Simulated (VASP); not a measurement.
VASP runs on Ni$_{2}$N share one base input (PBE GGA, plane waves, VASP's PBE PAW potentials (set 64)) and change the settings named in each case.

**KPOINTS**
```
K-points
0
gamma
  12 12 1
0 0 0
```

**POSCAR**
```
Ni2N
32.2586480
  0.0811844315   0.0000000000   0.0000000000
 -0.0405922158   0.0703077823   0.0000000000
  0.0000000000   0.0000000000   0.5000000000
N Ni
1 2
Cartesian
  0.0000000000   0.0000000000   0.2500000000
 -0.0000000406   0.0468718783   0.2830040000
  0.0405922564   0.0234359040   0.2169960000
```

### INCAR
```
NELM = 100   ! most electronic steps
LCHARG = .FALSE.
ALGO = Normal
MAGMOM = 0.0 2.0 2.0
SIGMA = 0.136   ! width (eV)
GGA = PE   ! PBE
ISPIN = 2
LWAVE = .FALSE.
SYSTEM = Ni2N
ISMEAR = 0   ! Gaussian
LMAXMIX = 4   ! l cut-off of mixed one-centre charges
PREC = Accurate
LREAL = .FALSE.   ! projection in real space or not
ENCUT = 400   ! plane-wave cut-off (eV)
ISIF = 2   ! forces and stress, cell fixed
EDIFF = 1E-6   ! SCF stop (eV)
LASPH = .TRUE.   ! aspherical one-centre terms
LORBIT = 11
```

POTCAR, in this order: N Ni (PBE.64 set). Program: vasp_std.

```tsv
change	E(σ→0) (eV/atom)	largest force (eV/Å)	moment (μB)	−TS (eV)
base run	-5.6268	1.643	0.00	-0.0174
GGA removed, POTCAR N Ni (LDA.64 set)	-6.7353	[?]	0.00	[?]
KPOINTS 6×6×1 Γ-centred mesh	-5.6194	1.703	0.00	-0.0247
LDAU = .TRUE., LDAUJ = 0 0, LDAUL = -1 2, LDAUTYPE = 2, LDAUU = 0 6.0	-3.4931	[?]	-0.24	[?]
```

Q: Some entries are withheld; supply them.

A: 
- LDAU = .TRUE., LDAUJ = 0 0, LDAUL = -1 2, LDAUTYPE = 2, LDAUU = 0 6.0, largest force (eV/Å): 0.068
- LDAU = .TRUE., LDAUJ = 0 0, LDAUL = -1 2, LDAUTYPE = 2, LDAUU = 0 6.0, −TS (eV): -0.0134
- GGA removed, POTCAR N Ni (LDA.64 set), largest force (eV/Å): 0.566
- GGA removed, POTCAR N Ni (LDA.64 set), −TS (eV): -0.0166

Energies of different potentials or functionals have different zeros.  The cell holds a wide vacuum, so values per volume refer to the whole cell. The moments were started parallel, and other spin orders were not tried. With U, the run started from 2 μB on each Ni but ended with a small total moment of the opposite sign. This may not be the lowest state, and its force and −TS belong to that state. The sign of the total moment has no meaning here.

Left out are runs that ran out of time, are held back, or changed the cell or the kind of run, fixed moments of cells without a moment, rows past the twelfth, gaps on odd meshes, pressures of charged cells and columns that move by less than the noise.

The cell is a sheet or thin cut with vacuum, built from a generated structure.
